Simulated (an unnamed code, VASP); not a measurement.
## BiO6 in VASP and in the unnamed code

```
Bi O
1.0
     4.32190    0.00000    0.00000
     0.00000    4.32190    0.00000
     0.00000    0.00000    4.32190
Bi O
1 6
Direct
  0.00000 0.00000 0.00000
  0.19873 0.50000 0.50000
  0.50000 0.80127 0.50000
  0.50000 0.19873 0.50000
  0.80127 0.50000 0.50000
  0.50000 0.50000 0.19873
  0.50000 0.50000 0.80127
```

Change from the starting cell: species swapped into the DyB6 type (Pm-3m, No. 221).

Alike in both runs: task relaxation of cell and atoms; functional PBE; k mesh 4 × 4 × 4; occupations gaussian, width 0.1 eV; no spin polarisation.

|  | VASP | unnamed code |
| --- | --- | --- |
| version | VASP 6.6.1 | unnamed code |
| potentials or method | VASP PAW PBE potentials, release 64 (Bi_d, O) | scalar-relativistic, plane waves, PAW |
| plane-wave cutoff (eV) | 600 | 420 |
| valence electrons in the cell | 51 | 51 |

```csv
,VASP,unnamed code,unnamed code less VASP
"gap on the k mesh at the Fermi level, each at its own relaxed structure (eV)",none,none,-
relaxed volume (Å³/atom),16.33,16.81,+0.480
relaxed cell length with the largest relative difference (Å),4.853,4.900,+0.0471
energy change over the relaxation (meV/atom),-1276,-1345,-68.6
```

A gap of «none» marks a metal or a gap that the smearing closes.

Caveats: the k mesh is coarse (spacing up to 0.36 Å⁻¹), so the values aren't converged; the volume moved by over 15 %; spin-orbit coupling is left out, which moves the levels of the heavy elements; an odd number of electrons without spin polarisation forces a metal; a magnetic or distorted state may lie lower.

Cost of the runs:

- unnamed code: 34 s of wall time on 1 thread of an Arm Neoverse V1, started by `dft run input.yaml --threads 1 --pin off --max-ram 2048MiB --backend cpu --events-out ev --progress --plain --runs-dir out`.

Each time is that of a single run on a shared host, so it is rough. The unnamed code's time covers its whole relaxation, of 15 steps. The unnamed code was a development build. These times show the scale of the cost.
